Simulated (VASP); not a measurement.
Given:

```
YbO
1.0
    0.00000     2.43000     2.43000
    2.43000     0.00000     2.43000
    2.43000     2.43000     0.00000
Yb O
1 1
Direct
  0.00000   0.00000   0.00000
  0.50000   0.50000   0.50000
```

Calculation: SCAN meta-GGA, VASP's PBE PAW potentials (set 64) (plane waves; VASP). Run with 520 eV cut-off, 8×8×8 Γ-centred mesh, Gaussian smearing of 0.050 eV, potentials Yb_2 O.

The 4f electrons are frozen in the core of the lanthanide potential, so the filled 4f levels of Yb²⁺, which can set the real gap, are missing. The closed 4f shell carries no moment. Energy and stress use the plane-wave basis of the starting cell.

**Question.** The ions, cell shape and volume are relaxed. Predict the relaxed structure.

**Answer.** 
```
YbO
1.0
    0.00000     2.32643     2.32643
    2.32643     0.00000     2.32643
    2.32643     2.32643     0.00000
Yb O
1 1
Cartesian
  0.00000   0.00000   0.00000
  2.32643   2.32643   2.32643
```
Space group Fm-3m (225), at a tolerance of 0.03 Å.

**Question.** How do energy and volume change from the first to the last step?

**Answer.** The energy (σ→0) changes by -95.1 meV/atom and the volume by -12.2 %, in 4 ionic steps.

```
step  E(σ→0) (eV)  max force (eV/Å)  pressure (GPa)  volume (Å³)
----  -----------  ----------------  --------------  -----------
1        -64.0664             0.000          -15.24        28.70
2        -64.1964             0.000           13.49        23.39
3        -64.2569             0.000            0.32        25.11
4        -64.2567             0.000           -0.10        25.18
```

The structure comes from a measured YbO entry (Fm-3m) of the Crystallography Open Database, whose conditions weren't checked. This run relaxes it. The 12.2 % loss of volume from the measured cell is a miss of this functional with this frozen-4f potential, not a property of YbO. Symmetry was kept, so distortions that lower it aren't found.
